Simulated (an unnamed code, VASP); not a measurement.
# Ta2C in two plane-wave programs

Aim: how closely do two programs agree when they are given the same cell, functional and k mesh? Of the first pair: The structure shown is the start of the unnamed-code relaxation below; VASP solves that cell, so the two are compared at the walk's first step.

Main program and level: unnamed code; plane waves, with VASP 6.6.1 beside it; PBEsol.

**1. The structure**

The cell holds 3 atoms: 1 C and 2 Ta. Cell: a = 3.100 Å, b = 3.100 Å, c = 28.600 Å, α = 90.0°, β = 90.0°, γ = 120.0°. Vacuum lies along c. The height across the vacuum is the one that the program set for its solve, not the one typed.

**2. The unnamed code: relaxation, PBEsol**

The unnamed code runs on its default PAW (the set named soft_2) files.

The two programs are compared at the cell with which this relaxation starts, whose forces are those of its first step.

The input, input.yaml:

```yaml
crystal:
  lattice:
    - [3.1, 0.0, 0.0]
    - [-1.55, 2.68468, 0.0]
    - [0.0, 0.0, 20.0]
  atoms:
    - { symbol: C, position: [0.0, 0.0, 0.5] }
    - { symbol: Ta, position: [0.333333, 0.666667, 0.56] }
    - { symbol: Ta, position: [0.666667, 0.333333, 0.44] }
  periodic: [true, true, false]
kpoints:
  mp_grid: { grid: [15, 15, 1] }
hamiltonian:
  xc: pbesol
scf:
  occupations: { method: gaussian, width: 0.1 }
output:
  forces: true
  stress: true
  eigenvalues: true
  write_density: true
  write_potential: true
  elf: true
  volumetric_format: npy
relax:
  adjacent_minimum: "off"
  f_tol: 0.005
  max_steps: 80
  cell: { stress_2d_tol: 0.02 }
```

Run with:

```bash
$ dft run input.yaml --threads 8 --pin off --max-ram 14336MiB --backend cpu --events-out ev --progress --plain --runs-dir out
```

Numbers of over 12 decimals in the logs are rounded to 6 here.

The program printed:

```text
Warning: crystal.periodic: the lattice vector that does not repeat stood 0.000° off the slab's normal, 20.000 Å along it as the deck builds it. The run solves the slab on a vector along the normal, 28.600 Å long, with every atom where it was (on the deck's vector they left 17.60 Å outside them, and the widest stretch free of ions among them is 1.20 Å). A fractional position that the run reports is one of the run's ce [...]
Warning: the atoms were moved onto the symmetric positions of the space group found under crystal.symmetry.tolerance 1.0e-5 (fractional; no operation is sought that the atoms, as they stand in a round, miss by more than twice it, and no atom is moved by as much as it), and the run uses the moved positions. Before a round's move an operation carried an atom to 3.10e-6 Å from where it should land, the largest such dist [...]
[...]
SCF iter   4: F=—  HF=-19858.619318 eV  |F-HF|=—  |Δ(HF+E_count)|=   3.01e-8  Δρ=1.19e-6  dr2=4.08e-9  ethr=1.09e-10  ⟨swp⟩=3.7  Hψ=1158  notcnv=0
SCF iter   5: F=-19858.619318 eV  HF=-19858.619318 eV  |F-HF|=2.64e-9  |Δ(HF+E_count)|=   1.44e-9  Δρ=3.10e-7  dr2=1.95e-10  ethr=7.39e-12  ⟨swp⟩=16.6  Hψ=5260  notcnv=0
SCF 5 converged in 5 iterations: F = -19858.619318 eV  dr2 = 1.95e-10
relax step   5: F+E_penalty+E_count = -19858.61931797 eV  Δ(F+E_penalty+E_count) = -6.576e-6 eV  max|allowed force component| = 1.700e-4 eV/Å  Δτ_max = 0.0002 Å  P = -0.001 N/m  Ω = 231.642 Å³  energy of the carried Pulay correction = +1.285e-3 eV  fix = [c, alpha, beta]  reactions: c -0.000 N/m  (5 SCF iters, dr2 threshold 2.22e-9 eV, accepted)
[...]
relax step   6: F+E_penalty+E_count = -19858.61820310 eV  Δ(F+E_penalty+E_count) = +1.115e-3 eV  max|allowed force component| = 2.931e-4 eV/Å  Δτ_max = 0.0000 Å  P = -0.025 N/m  Ω = 231.642 Å³  fix = [c, alpha, beta]  reactions: c -0.000 N/m  stress off target by 2.54e-2 N/m on what of the cell is left free  SCF on the basis re-selected at this cell (its energy is not comparable with the rows above)  (6 SCF iters)
[...]
relax step   7: F+E_penalty+E_count = -19858.61821180 eV  Δ(F+E_penalty+E_count) = -8.695e-6 eV  max|allowed force component| = 6.153e-5 eV/Å  Δτ_max = 0.0001 Å  P = -0.000 N/m  Ω = 231.605 Å³  energy of the carried Pulay correction = +7.622e-6 eV  fix = [c, alpha, beta]  reactions: c -0.000 N/m  (4 SCF iters, dr2 threshold 1.05e-9 eV, accepted)
[...]
relax step   8: F+E_penalty+E_count = -19858.61821091 eV  Δ(F+E_penalty+E_count) = +8.857e-7 eV  max|allowed force component| = 7.677e-5 eV/Å  Δτ_max = 0.0000 Å  P = -0.001 N/m  Ω = 231.605 Å³  fix = [c, alpha, beta]  reactions: c -0.000 N/m  stress off target by 5.13e-4 N/m on what of the cell is left free  SCF on the basis re-selected at this cell (its energy is not comparable with the rows above)  (5 SCF iters)
basis re-selected at this cell: Δ(F+E_penalty+E_count) = +8.857e-7 eV, ΔP = -0.000 N/m vs the last step (what re-selecting the basis moved, of the pressure what is left beyond the Pulay correction that the steps carried, after the strain that the cell walked since its last selection, with what the two solves' SCF thresholds leave and, on support functions, any second-order correction that the steps lacked; it is no m [...]
SCF converged after 5 iterations
Free energy (F): -19858.618211 eV
Harris-Foulkes:  -19858.618211 eV  (|F-HF|=2.18e-11)
Internal energy: -19858.608040 eV  (E = F + TS)
E sigma→0 (E₀):  -19858.613125 eV
Entropy (-TS):   -0.010171 eV (-3.390 meV/atom)
Fermi energy:    -4.858823 eV
--- Per-component energies (eV) ---
  E_band       = -896.430529
  E_kinetic    = 821.663429
  E_local      = -58975.478917  (includes V_loc(G=0)·N_el)
  E_nonlocal   = 61.459757
  E_hartree    = 28949.680568
  E_xc         = -481.072870
  E_vxc        = -466.074239  (∫ρ·V_xc dr)
  E_paw        = -16640.493917  (= ΣΔE_a)
  E_vpaw       = -237.361883  (= ΣTr[D̂ρ^β])
  E_aug_tail   = 0.000276  (compensation charges beyond the density's cutoff)
  E_ewald      = 26405.185241
  E_core_change = 0.448393  (= ΣΔE_core)
  E_smearing   = -0.010171  (= −TS)
  E_closure    = 0.000000  (closes the sum)
  Σ components = -19858.618211   (vs F -19858.618211, Δ=0.00e0)
--- Forces (eV/Å), atoms counted from 1 ---
  atom   1  C      0.00000000    -0.00000000     0.00000000
  atom   2  Ta    -0.00000000    -0.00000000    -0.00007677
  atom   3  Ta     0.00000000     0.00000000     0.00007677
  max |Σ_I F_I| component: 4.63e-17 eV/Å
--- 2D stress c σ (N/m, compression-positive) ---
       -0.000513       0.000000       0.000000
        0.000000      -0.000513       0.000000
        0.000000       0.000000      -0.000000
  P = ½ c Tr σ = -0.0005 N/m
--- Band table (eV; the first three rows and the last of 27) ---
  k-point 0: bands = ["-72.9096", "-72.8605", "-39.9847", "-39.3780", "-39.0813", "-39.0813", "-39.0132", "-39.0132", "-17.9550", "-12.3579", "-9.1264", "-9.1264", "-6.6054", "-5.6756", "-5.4585", "-4.9378", "-4.9378", "-2.9974", "-2.9974"]
  k-point 1: bands = ["-72.9072", "-72.8590", "-39.9766", "-39.3816", "-39.1107", "-39.0917", "-39.0406", "-39.0167", "-17.8818", "-12.2172", "-9.3409", "-9.1021", "-6.5336", "-5.7932", "-5.3355", "-5.0930", "-4.8248", "-3.2392", "-3.0768"]
  k-point 2: bands = ["-72.9004", "-72.8550", "-39.9540", "-39.3970", "-39.1883", "-39.1198", "-39.1166", "-39.0282", "-17.6797", "-11.8238", "-9.8300", "-9.0478", "-6.4442", "-6.0794", "-5.5247", "-4.9790", "-4.5049", "-3.4642", "-3.1238"]
  k-point 26: bands = ["-72.8347", "-72.8347", "-39.7085", "-39.7085", "-39.6638", "-39.4370", "-39.3458", "-39.3458", "-16.3394", "-10.7708", "-10.7708", "-9.1382", "-5.8526", "-5.7210", "-5.7210", "-4.3170", "-2.3182", "-2.3182", "-1.2608"]
--- Relaxed structure (6 steps of the walk, 6 accepted, 2 SCFs on fresh bases) ---
  F+E_penalty+E_count = -19858.61821091 eV   max|allowed force component| = 7.677e-5 eV/Å   (the final SCF, on the basis selected at the relaxed cell)
  cell:  # Å, volume = 231.6046 Å³
    - [3.057914, 0.0, 0]
    - [-1.528957, 2.648231, 0]
    - [0, 0, 28.6]
  atoms:
    - { symbol: C, position: [0, 0, 0.349650] }
    - { symbol: Ta, position: [0.333333, 0.666667, 0.391762] }
    - { symbol: Ta, position: [0.666667, 0.333333, 0.307538] }
```

Run time: 9.9 s. Hardware: 8 threads of Arm Neoverse V2, shared host.

**3. VASP: single point, PBEsol, start cell, pair 1**

The same cell, functional, mesh and smearing now go to VASP, with its own data sets.

Lines of VASP's logs that name or quote its potential files are left out.

The input, INCAR:

```
SYSTEM = Ta2C
PREC = Accurate
ENCUT = 520
EDIFF = 1E-06
NELM = 120
ISMEAR = 0
SIGMA = 0.1
LREAL = .FALSE.
ALGO = Normal
GGA = PS
NBANDS = 19
LASPH = .TRUE.
LORBIT = 11
LWAVE = .FALSE.
LCHARG = .FALSE.
ISIF = 2
LDIPOL = .TRUE.
IDIPOL = 3
DIPOL = 0.5 0.5 0.35
LVHAR = .TRUE.
GGA_COMPAT = .FALSE.
NELMDL = -8
KPAR = 2
```

The input, POSCAR:

```
Ta2C
1.0
    3.1000010000      0.0000000000      0.0000000000
   -1.5500000000      2.6846790000      0.0000000000
    0.0000000000      0.0000000000     28.6000000000
C Ta
1 2
Direct
    0.0000000000      0.0000000000      0.3496503497
    0.3333332258      0.6666666667      0.3916083916
    0.6666664516      0.3333333333      0.3076923077
```

The input, KPOINTS:

```
Automatic mesh
0
Gamma
15 15 1
0 0 0
```

Potentials, in the order of the species: C and Ta_pv (PBE family, release 64).

Run with:

```bash
$ mpirun -np 2 vasp_std
```

The program printed:

```text
[banner, memory and clock lines left out]
running    2 mpi-ranks, on    1 nodes
 distrk:  each k-point on    1 cores,    2 groups
 distr:  one band on    1 cores,    1 groups

 POSCAR found type information on POSCAR C Ta
 POSCAR found :  2 types and       3 ions
|                                                                             |
|               ----> ADVICE to this user running VASP <----                  |
|                                                                             |
|     You enforced a specific xc type in the INCAR file but a different       |
|     [... a line on the potential file left out ...]
|     I HOPE YOU KNOW WHAT YOU ARE DOING!                                     |
|                                                                             |

 LDA part: xc-table for (Slater+PW92), standard interpolation
 POSCAR, INCAR and KPOINTS ok, starting setup
 FFT: planning ... GRIDC
 FFT: planning ... GRID_SOFT
 FFT: planning ... GRID
 WAVECAR not read
 entering main loop
       N       E                     dE             d eps       ncg     rms          rms(c)
DAV:   1     0.162974775265E+03    0.16297E+03   -0.13358E+04  1282   0.105E+03
DAV:   2    -0.260687681644E+02   -0.18904E+03   -0.18600E+03  1419   0.250E+02
DAV:   3    -0.386000842274E+02   -0.12531E+02   -0.12318E+02  1426   0.595E+01
DAV:   4    -0.388851676699E+02   -0.28508E+00   -0.28121E+00  1406   0.817E+00
DAV:   5    -0.388899097538E+02   -0.47421E-02   -0.47243E-02  1403   0.104E+00
DAV:   6    -0.388900578253E+02   -0.14807E-03   -0.14789E-03  1449   0.161E-01
DAV:   7    -0.388900633673E+02   -0.55420E-05   -0.55411E-05  1414   0.278E-02
DAV:   8    -0.388900636875E+02   -0.32021E-06   -0.32019E-06  1289   0.592E-03    0.275E+01
DAV:   9    -0.338769707432E+02    0.50131E+01   -0.30305E+01  1208   0.297E+01    0.108E+01
DAV:  10    -0.336687324628E+02    0.20824E+00   -0.16393E+00  1179   0.781E+00    0.394E+00
DAV:  11    -0.336277578698E+02    0.40975E-01   -0.15588E-01  1234   0.242E+00    0.363E-01
DAV:  12    -0.336251123466E+02    0.26455E-02   -0.20113E-02  1396   0.717E-01    0.198E-01
DAV:  13    -0.336254619723E+02   -0.34963E-03   -0.38837E-03  1233   0.449E-01    0.654E-02
DAV:  14    -0.336256989631E+02   -0.23699E-03   -0.45792E-04  1325   0.138E-01    0.376E-02
[...]
DAV:  18    -0.336269358953E+02   -0.96747E-04   -0.64058E-06  1185   0.143E-02    0.386E-03
DAV:  19    -0.336270140408E+02   -0.78146E-04   -0.84227E-06  1001   0.116E-02    0.213E-03
DAV:  20    -0.336270439689E+02   -0.29928E-04   -0.19881E-06  1102   0.521E-03    0.140E-03
DAV:  21    -0.336270549661E+02   -0.10997E-04   -0.62347E-07   957   0.194E-03    0.644E-04
DAV:  22    -0.336270726864E+02   -0.17720E-04   -0.83061E-07   980   0.247E-03    0.442E-04
DAV:  23    -0.336270783374E+02   -0.56510E-05   -0.24570E-07   827   0.177E-03    0.316E-04
DAV:  24    -0.336270806716E+02   -0.23341E-05   -0.59849E-08   716   0.660E-04    0.183E-04
DAV:  25    -0.336270812627E+02   -0.59108E-06   -0.15592E-08   615   0.514E-04
   1 F= -.33627081E+02 E0= -.33621857E+02  d E =-.104477E-01
```

Hardware: 2 MPI ranks of Intel Xeon Platinum 8488C (Sapphire Rapids), shared host.

OUTCAR, selected parts (step 3):

```text
ion  position               nearest neighbor table
   1  0.000  0.000  0.350-   2 2.15   3 2.15   2 2.15   3 2.15   2 2.15   3 2.15
   2  0.333  0.667  0.392-   1 2.15   1 2.15   1 2.15   3 2.99   3 2.99   3 2.99
   3  0.667  0.333  0.308-   1 2.15   1 2.15   1 2.15   2 2.99   2 2.99   2 2.99

  LATTYP: Found a hexagonal cell.
 ALAT       =     3.1000010000
 C/A-ratio  =     9.2258034755

 Subroutine GETGRP returns: Found 12 space group operations
 (whereof  6 operations were pure point group operations)

The static configuration has the point symmetry C_3v.
 The point group associated with its full space group is D_3d.

 Found     27 irreducible k-points:

   k-points           NKPTS =     27   k-points in BZ     NKDIM =     27   number of bands    NBANDS=     19

   dimension x,y,z NGX =    24 NGY =   24 NGZ =  216
   dimension x,y,z NGXF=    48 NGYF=   48 NGZF=  432

   ENCUT  =  520.0 eV  38.22 Ry    6.18 a.u.   5.76  5.76 53.18*2*pi/ulx,y,z

   NELECT =      26.0000    total number of electrons

 k-points in reciprocal lattice and weights: Automatic mesh
   0.00000000  0.00000000  0.00000000       0.004
   0.06666667  0.00000000  0.00000000       0.027
   0.13333333  0.00000000  0.00000000       0.027
   0.20000000  0.00000000  0.00000000       0.027
   0.26666667  0.00000000  0.00000000       0.027
   0.33333333  0.00000000  0.00000000       0.027
   0.40000000  0.00000000  0.00000000       0.027
   0.46666667  0.00000000  0.00000000       0.027
   0.06666667  0.06666667  0.00000000       0.027
[...]
0.33333333  0.26666667  0.00000000       0.053
   0.33333333  0.33333333  0.00000000       0.009

 dipolmoment           0.000000      0.000000      0.000000 electrons x Angstroem

 average (electrostatic) potential at core
       1 -58.0145       2 -45.4656       3 -45.4656

 E-fermi :  -2.7847

 k-point     1 :       0.0000    0.0000    0.0000
  band No.  band energies     occupation
    ...
     11      -4.3703      2.00000
     12      -3.5390      2.00000
     13      -3.2884      2.00000
     14      -2.8691      1.76714
     15      -2.8691      1.76711
     16      -0.9960      0.00000
     17      -0.9960      0.00000
     18       0.2064      0.00000
     19       0.2080      0.00000

 k-point     2 :       0.0667    0.0000    0.0000
  band No.  band energies     occupation
    ...
     11      -4.2938      2.00000
     12      -3.6665      2.00000
     13      -3.1797      2.00000
     14      -2.9870      1.99578
     15      -2.7650      0.78022
     16      -1.2167      0.00000
     17      -1.0589      0.00000
     18       0.2107      0.00000
     19       0.3402      0.00000

 k-point     3 :       0.1333    0.0000    0.0000
  band No.  band energies     occupation
    ...
     10      -6.9343      2.00000
     11      -4.2023      2.00000
     12      -3.9632      2.00000
     13      -3.3674      2.00000
     14      -2.8419      1.58144
     15      -2.4705      0.00001
     16      -1.4175      0.00000
     17      -1.0850      0.00000
     18       0.2568      0.00000
     19       0.5924      0.00000

  Total       -2.2632784     -2.2632774     -0.5397693     -0.0000004      0.0000000      0.0000000
  in kB      -15.2345046    -15.2344976     -3.6332769     -0.0000028      0.0000000      0.0000000
  external PRESSURE =     -11.3674264 kB  Pullay stress =       0.0000000 kB

  energy-cutoff  :      520.00
  volume of cell :      238.02
      direct lattice vectors                 reciprocal lattice vectors
     3.100001000  0.000000000  0.000000000     0.322580541  0.186241945  0.000000000
    -1.550000000  2.684679000  0.000000000     0.000000000  0.372484010  0.000000000
     0.000000000  0.000000000 28.600000000     0.000000000  0.000000000  0.034965035

 POSITION                                       TOTAL-FORCE (eV/Angst)
 -----------------------------------------------------------------------------------
      0.00000      0.00000     10.00000         0.000000      0.000000      0.000000
     -0.00000      1.78979     11.20000         0.000000      0.000000     -0.219058
      1.55000      0.89489      8.80000        -0.000000      0.000000      0.219058
 -----------------------------------------------------------------------------------
    total drift:                                0.000237      0.000000      0.000006

  FREE ENERGIE OF THE ION-ELECTRON SYSTEM (eV)
  ---------------------------------------------------
  free  energy   TOTEN  =       -33.6270812627 eV

  energy  without entropy=      -33.6166335694  energy(sigma->0) =      -33.62185742

 vacuum level on the upper side and lower side of the slab         2.066         2.066

 total charge
# of ion       s       p       d       tot
------------------------------------------
    1        0.878   1.581   0.000   2.459
    2        0.325   6.207   2.356   8.888
    3        0.325   6.207   2.356   8.888
--------------------------------------------------
tot          1.528  13.995   4.712  20.235

[... 3 further parts left out ...]
```

The run ends at a pressure of -1.14 GPa, with forces up to 0.22 eV/Å.

**4. Side by side**

Known differences besides the potentials themselves: the unnamed code cuts the interaction across the vacuum, VASP repeats the sheet with a dipole correction (LDIPOL); the data sets hold 30 valence electrons in the unnamed code (on its default PAW (the set named soft_2) files) and 26 in VASP; the unnamed code makes its cores anew for this functional, VASP keeps those of its PBE data sets; the unnamed code takes its cutoff from its data sets, VASP runs at 520 eV. Total energies have different zeros and are not compared.

Forces (eV/Å; atoms numbered as in POSCAR):

```csv
atom,"unnamed code x, y, z","VASP x, y, z"
C1,"0.000, 0.000, 0.000","0.000, 0.000, 0.000"
Ta2,"0.000, 0.000, -0.267","0.000, 0.000, -0.219"
Ta3,"0.000, 0.000, 0.267","0.000, 0.000, 0.219"
```

The forces differ by 23 meV/Å r.m.s., which is 22.0 % of the r.m.s. force of 0.103 eV/Å (both taken over all components). Where the cell holds vacuum, a pressure given here is an average over it and none of the material.

**5. What the set-up changes**

Further runs change the set-up of one program: the unnamed code's method, potentials or start, or VASP's data sets, cutoff or form of LDA. The table gives that difference for each run.

```csv
run,r.m.s. force difference (meV/Å)
as above,23
VASP with the data sets C and Ta_sv_GW,13
```

**6. The unnamed code: relaxation, PBEsol**

This run makes the geometry at which the two programs are then compared.

The structure compared here is the end of the unnamed-code relaxation.

This is the run of step 2 again, met here at its other cell.

**7. VASP: single point, PBEsol, relaxed cell, pair 2**

The same cell, functional, mesh and smearing now go to VASP, with its own data sets.

INCAR is that of step 3.

The input, POSCAR:

```
Ta2C
1.0
    3.0579136340      0.0000000000      0.0000000000
   -1.5289568170      2.6482308896      0.0000000000
    0.0000000000      0.0000000000     28.6000000000
C Ta
1 2
Direct
    0.0000000000      0.0000000000      0.3496503497
    0.3333333333      0.6666666667      0.3917623776
    0.6666666667      0.3333333333      0.3075383217
```

KPOINTS is that of step 3.

Run with:

```bash
$ mpirun -np 2 vasp_std
```

The program printed:

```text
[banner, memory and clock lines left out]
running    2 mpi-ranks, on    1 nodes
[...]
[... a notice as in an earlier step ...]

 LDA part: xc-table for (Slater+PW92), standard interpolation
 POSCAR, INCAR and KPOINTS ok, starting setup
[...]
entering main loop
       N       E                     dE             d eps       ncg     rms          rms(c)
DAV:   1     0.156545576573E+03    0.15655E+03   -0.13577E+04  1330   0.106E+03
DAV:   2    -0.273249528766E+02   -0.18387E+03   -0.18098E+03  1465   0.250E+02
DAV:   3    -0.386652479324E+02   -0.11340E+02   -0.11096E+02  1379   0.573E+01
DAV:   4    -0.389616778014E+02   -0.29643E+00   -0.29239E+00  1489   0.818E+00
[...]
DAV:  23    -0.336553540820E+02   -0.56975E-05   -0.25553E-07   819   0.150E-03    0.274E-04
DAV:  24    -0.336553563099E+02   -0.22278E-05   -0.58802E-08   719   0.545E-04    0.162E-04
DAV:  25    -0.336553568423E+02   -0.53243E-06   -0.13560E-08   615   0.447E-04
   1 F= -.33655357E+02 E0= -.33650244E+02  d E =-.102257E-01
```

OUTCAR, selected parts (step 7):

```text
  Total        0.1438897      0.1438897      0.1151120     -0.0000000      0.0000000     -0.0000000
  in kB        0.9953901      0.9953901      0.7963134     -0.0000000      0.0000000     -0.0000000
  external PRESSURE =       0.9290312 kB  Pullay stress =       0.0000000 kB

 POSITION                                       TOTAL-FORCE (eV/Angst)
 -----------------------------------------------------------------------------------
      0.00000      0.00000     10.00000         0.000000     -0.000000      0.000000
     -0.00000      1.76549     11.20440         0.000000      0.000000      0.054116
      1.52896      0.88274      8.79560        -0.000000      0.000000     -0.054116
 -----------------------------------------------------------------------------------
    total drift:                               -0.000000      0.000000      0.000029

  FREE ENERGIE OF THE ION-ELECTRON SYSTEM (eV)
  ---------------------------------------------------
  free  energy   TOTEN  =       -33.6553568423 eV

  energy  without entropy=      -33.6451311077  energy(sigma->0) =      -33.65024398

[... 1 part as in an earlier step ...]

[... 2 further parts left out ...]
[key lines of the parts left out:]
E-fermi :  -2.7392
```

The run ends at a pressure of 0.09 GPa, with forces up to 0.054 eV/Å.

[end of part 1 of 2]

[Lines on the potential files, build, host, timing and source positions are cut from VASP's logs without a mark.]

[Logs are printed without paths, hosts, clocks, repeated set-up lines and the standing remarks that a program may print on its own settings, such as how far it seeks lower states.]

[Hosts, paths, dates, database ids (printed as entryN), source tags and the programs' standing remarks are cut or masked in the printed files.]

[VASP runs that did not converge can be left out without a line of their own.]
